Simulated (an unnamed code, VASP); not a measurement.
# Si32HO63 (H_O): VASP beside the unnamed code, part 2 of 2

Wanted: the spread between two codes on one cell, functional and k mesh. Of the first pair: The structure shown is the start of the unnamed-code relaxation below; VASP solves that cell, so the two are compared at the walk's first step.

VASP 6.6.1 and the unnamed code.

So far: Starting point; the unnamed code: relaxation, r2SCAN; VASP: single point, r2SCAN, start cell, pair 1.

**4. Differences**

Known differences besides the potentials themselves: VASP starts from the moments at which the unnamed code ended; VASP keeps PBE cores, the unnamed code makes them for the functional; fixed occupations in the unnamed code, narrow Gaussian smearing in VASP; the cutoff is 500 eV in the unnamed code and 580 eV in VASP (PREC = Accurate, projectors in real space). Total energies have different zeros and are not compared.

Forces on 8 of the 96 atoms, those with the largest forces and the largest differences (eV/Å; atoms numbered as in POSCAR):

```csv
atom,"unnamed code x, y, z","VASP x, y, z"
Si12,"3.265, -4.030, -0.982","3.279, -4.038, -1.001"
Si25,"0.920, -1.408, -2.092","0.923, -1.418, -2.119"
Si26,"-2.792, 2.138, 1.763","-2.792, 2.119, 1.697"
Si28,"1.093, 1.081, -2.273","1.096, 1.086, -2.324"
Si29,"-2.678, 2.022, -2.866","-2.686, 2.032, -2.811"
O86,"3.167, -2.399, -0.873","3.162, -2.391, -0.877"
O87,"0.091, -0.196, 1.399","0.058, -0.166, 1.430"
O88,"-1.975, -1.777, 1.697","-1.988, -1.791, 1.709"
```

The forces differ by 18 meV/Å r.m.s., which is 1.7 % of the r.m.s. force of 1.102 eV/Å (both taken over all components). Moments aren't recorded for both runs of this pair, so they may hold unlike magnetic states. The cell carries a charge of +2 e against a uniform background, so its pressure also hangs on how the neutralising background is counted, and in a defect's cell a gap may be the spacing between its levels.

**5. The unnamed code: relaxation, r2SCAN**

This run makes the geometry at which the two programs are then compared.

The structure compared here is the end of the unnamed-code relaxation.

This is the run of step 2 again, met here at its other cell.

**6. VASP: single point, r2SCAN, relaxed atoms in a fixed cell, pair 2**

The same cell, functional and mesh now go to VASP, with its own data sets.

The input, INCAR:

```
SYSTEM = Si32HO63
PREC = Accurate
ENCUT = 580
EDIFF = 1E-06
NELM = 200
ISMEAR = 0
SIGMA = 0.01
LREAL = Auto
ALGO = Normal
METAGGA = R2SCAN
LASPH = .TRUE.
NELECT = 505
NBANDS = 319
ISPIN = 2
MAGMOM = -0 -0 -0 -0 -0 -0 -0 -0 -0 -0 -0 -0 -0 -0 -0 -0 -0 -0 -0 -0 -0 -0 -0 -0 -0 -0 -0 -0 -0 -0 -0 -0 0.02 0.02 0.02 0.01 0.01 0.02 0.01 0.02 0.01 0.02 0.02 0.02 0.02 0.01 0.02 0.01 0.01 0.01 0.02 0.02 0.02 0.01 0.02 0.02 0.02 0.02 0.02 0.01 0.01 0.01 0.01 0.02 0.01 0.02 0.01 0.02 0.02 0.02 0.02 0.02 0.02 0.02 0.02 0.01 0.01 0.02 0.01 0.02 0.02 0.01 0.01 0.01 0.01 0.01 0.01 0.01 0.02 0.02 0.02 0.02 0.02 0.02 0.02 0
LORBIT = 11
LWAVE = .FALSE.
LCHARG = .FALSE.
ISIF = 2
ISYM = 0
NUPDOWN = 1
GGA_COMPAT = .FALSE.
LMIXTAU = .TRUE.
```

The input, POSCAR:

```
Si32HO63
1.0
    0.0000000000      8.3695907200      5.3368095000
    8.3695907200      0.0000000000      5.3368095000
    8.3695907200      8.3695907200      0.0000000000
Si O H
32 63 1
Direct
    0.0003772595      0.0006922083      0.9987847130
    0.2479966632      0.2552571399      0.2476828422
[... 1 atom line left out ...]
    0.3740170612      0.3753978445      0.3748932175
[... 1 atom line left out ...]
    0.2490177666      0.2493388916      0.7502026449
[... 1 atom line left out ...]
    0.3739938993      0.3753578974      0.8744466832
[... 1 atom line left out ...]
    0.2502486556      0.7505038686      0.2478390290
[... 1 atom line left out ...]
    0.3568874749      0.8928299242      0.3744955009
[... 1 atom line left out ...]
    0.2502570386      0.7504657319      0.7500951836
    0.1269197555      0.6240700671      0.6238765392
[... 1 atom line left out ...]
    0.4992646989      0.9994692397      0.9988902713
[... 1 atom line left out ...]
    0.6256447281      0.1228202278      0.1250973471
    0.8761776150      0.3735402770      0.3744904542
    0.4992241962      0.9994806666      0.5011301221
[... 4 atom lines left out ...]
    0.7583037713      0.7466747500      0.2468240579
    0.6248186362      0.6249264385      0.1245295707
    0.8743259391      0.8757056930      0.3740831126
    0.5030622790      0.4913785104      0.5021669144
[... 1 atom line left out ...]
    0.6247949083      0.6249034796      0.6244481933
    0.8743662189      0.8757257957      0.8745354867
[... 6 atom lines left out ...]
    0.2158094159      0.0339087785      0.3744913314
[... 6 atom lines left out ...]
    0.2804504687      0.4724034756      0.6228477022
[... 1 atom line left out ...]
    0.4717380820      0.2750813285      0.6259217177
[... 1 atom line left out ...]
    0.2549794864      0.7516138657      0.4004896795
[... 3 atom lines left out ...]
    0.2773958320      0.9722996618      0.1248170373
    0.2220924223      0.5289820840      0.3746008300
    0.4718013474      0.7778490451      0.1240079775
[... 3 atom lines left out ...]
    0.2553874346      0.7513814533      0.5915736992
[... 1 atom line left out ...]
    0.2774199213      0.9723251209      0.6241642931
    0.2220616234      0.5290118062      0.8730375013
    0.4718675290      0.7779163736      0.6249784898
    0.4983431533      0.9943284568      0.1574111237
[... 1 atom line left out ...]
    0.4981054082      0.9947461470      0.3484909400
[... 2 atom lines left out ...]
    0.7775553828      0.4721500725      0.1246144903
    0.7207496125      0.0276442543      0.3743669721
[... 6 atom lines left out ...]
    0.7775657475      0.4721612965      0.6243691867
    0.7207183459      0.0276745516      0.8759340158
[... 2 atom lines left out ...]
    0.7470889449      0.7495089609      0.4019513331
    0.5002193629      0.5026264432      0.3470285699
    0.7471261213      0.7493924372      0.1002857474
    0.7773081797      0.9692856426      0.1261304480
    0.7223128506      0.5273977528      0.3744996056
    0.9746118058      0.7779699778      0.1230775408
    0.5003293595      0.5025970729      0.6486913251
[... 1 atom line left out ...]
    0.4998308869      0.4995951421      0.8457747932
    0.7501502391      0.7498762914      0.5954960623
[... 4 atom lines left out ...]
    0.5382136788      0.7115274284      0.3744645212
```

The input, KPOINTS:

```
Points of the shifted mesh
1
Reciprocal
 0.2500000000  0.2500000000  0.2500000000 1
```

Potentials, in the order of the species: Si, O and H (PBE family, release 64).

Command:

```sh
> export OMP_NUM_THREADS=3
> mpirun -np 1 vasp_std
```

Numbers of over 12 decimals in the logs are rounded to 6 here.

The log of the run:

```text
[banner, memory and clock lines left out]
running    1 mpi-ranks, on    1 nodes
[...]
Offloading initialized ...    1 GPUs detected
[...]
[... a notice as in an earlier step ...]

 LDA part: xc-table for (None), standard interpolation
 POSCAR, INCAR and KPOINTS ok, starting setup
[...]
entering main loop
       N       E                     dE             d eps       ncg     rms          rms(c)
DAV:   1     0.277824835235E+04    0.27782E+04   -0.31015E+05  1276   0.174E+03
DAV:   2    -0.970887040496E+03   -0.37491E+04   -0.36652E+04  1490   0.373E+02
DAV:   3    -0.116645893679E+04   -0.19557E+03   -0.19421E+03  1544   0.859E+01
DAV:   4    -0.116890390672E+04   -0.24450E+01   -0.24350E+01  1520   0.105E+01
DAV:   5    -0.116894062346E+04   -0.36717E-01   -0.36654E-01  1480   0.117E+00BRMIX: very serious problems
 the old and the new charge density differ
 old charge density:   507.00000 new  505.00000
    0.708E+01
DAV:   6    -0.946123933568E+03    0.22282E+03   -0.17161E+02  1448   0.224E+01    0.390E+01
DAV:   7    -0.949275321602E+03   -0.31514E+01   -0.27310E+01  1464   0.987E+00    0.143E+01
DAV:   8    -0.950015020864E+03   -0.73970E+00   -0.19858E+00  1432   0.321E+00    0.465E+00
DAV:   9    -0.950138732525E+03   -0.12371E+00   -0.39155E-01  1408   0.142E+00    0.165E+00
[...]
DAV:  14    -0.950169782439E+03   -0.82219E-05   -0.32229E-05  1464   0.143E-02    0.130E-02
DAV:  15    -0.950169784887E+03   -0.24478E-05   -0.41504E-06  1408   0.558E-03    0.115E-02
DAV:  16    -0.950169785283E+03   -0.39545E-06   -0.98549E-07   824   0.248E-03
   1 F= -.95016979E+03 E0= -.95016979E+03  d E =-.147547E-29  mag=     1.0000
```

Hardware: 1 × NVIDIA H100 80GB HBM3 (shared with other runs) with 1 MPI rank × 3 threads of AMD EPYC 7R13 (Zen 3), shared host.

Parts of OUTCAR (step 6):

```text
  Total      -26.9751491    -26.9808635    -24.8921254     -6.5170610      0.1877125      0.1929756
  in kB      -57.8035216    -57.8157666    -53.3399279    -13.9650415      0.4022386      0.4135166
  external PRESSURE =     -56.3197387 kB  Pullay stress =       0.0000000 kB

 POSITION                                       TOTAL-FORCE (eV/Angst)
 -----------------------------------------------------------------------------------
      8.36521      8.36258      0.00571        -0.004078      0.005596     -0.007138
      4.20940      4.14863      2.68577        -0.004706      0.004110     -0.022556
      2.09451      2.07904      1.33282        -0.000611      0.002145      0.001678
      6.27963      6.26807      3.99948         0.001172      0.004191      0.002711
      4.20994     12.51904      5.31635        -0.001975      0.003352      0.025077
      8.36575      8.36307      2.65963        -0.004223      0.006835      0.010829
      6.27970      6.26420      1.33258        -0.001283      0.002331      0.000714
     10.46035     10.44894      3.99915        -0.002339      0.000006      0.004106
     12.55042     16.72908      8.00636         0.000705      0.001819     -0.001413
      8.35572      4.16879      5.34083        -0.005058     -0.007065     -0.004363
      6.26619      2.09202      4.00597         0.004603     -0.002896      0.006408
[...]
7.54851      9.17987      6.66947        -0.031853      0.029465      0.000575
      7.54140      9.18721      9.35320        -0.021574      0.020387      0.011780
[...]
-----------------------------------------------------------------------------------
    total drift:                                0.016251      0.018034      0.026486

  FREE ENERGIE OF THE ION-ELECTRON SYSTEM (eV)
  ---------------------------------------------------
  free  energy   TOTEN  =      -950.1697852825 eV

  energy  without entropy=     -950.1697852825  energy(sigma->0) =     -950.16978528

 magnetization (x)
# of ion       s       p       d       tot
------------------------------------------
    1       -0.000  -0.001   0.000  -0.001
    2       -0.000  -0.001   0.000  -0.001
    3       -0.000  -0.001   0.000  -0.001
    4       -0.000  -0.001   0.000  -0.001
    5       -0.000  -0.001   0.000  -0.001
    6       -0.000  -0.001   0.000  -0.001
    7       -0.000  -0.001   0.000  -0.001
    8       -0.000  -0.001   0.000  -0.001
    9       -0.000  -0.001   0.000  -0.001
   10       -0.000  -0.001   0.000  -0.001
   11       -0.000  -0.001   0.000  -0.001
   12       -0.000  -0.000   0.000  -0.001
   13       -0.000  -0.001   0.000  -0.001
[...]
--------------------------------------------------
tot          0.005   0.934   0.000   0.940

[... 1 part as in an earlier step ...]

[... 2 further parts left out ...]
[key lines of the parts left out:]
E-fermi :   7.2021
```

The run ends at a pressure of -5.63 GPa, with forces up to 0.046 eV/Å.

**7. Differences**

Compared:

```csv
quantity,unnamed code,VASP,difference
"total moment, fixed by the input (μB)",1.00,1.00,0.00
```

The largest component of a force difference here is 36 meV/Å. The cell carries a charge of +2 e against a uniform background, so its pressure also hangs on how the neutralising background is counted, and in a defect's cell a gap may be the spacing between its levels.

**8. Results**

| Property | Result |
| --- | --- |
| r.m.s. force difference (single point, r2SCAN, start cell, pair 1) | 1.7 % of the r.m.s. force |
| r.m.s. force difference (single point, r2SCAN, relaxed atoms in a fixed cell, pair 2) | 12 meV/Å |

In words: The r.m.s. force difference is 12 meV/Å (single point, r2SCAN, relaxed atoms in a fixed cell, pair 2), at about the 12 meV/Å picked in this series as the mark of a large difference. What causes the difference of the single point, r2SCAN, relaxed atoms in a fixed cell, pair 2 pair stays open here. Such differences can come from data sets, numerical settings and the points named under the comparisons, not from the functional's error against experiment.

[Lines on the potential files, build, host, timing and source positions are cut from VASP's logs without a mark.]

[Logs are printed without paths, hosts, clocks, repeated set-up lines and the standing remarks that a program may print on its own settings, such as how far it seeks lower states.]

[Hosts, paths, dates, database ids (printed as entryN), source tags and the programs' standing remarks are cut or masked in the printed files.]

[VASP runs that did not converge can be left out without a line of their own.]
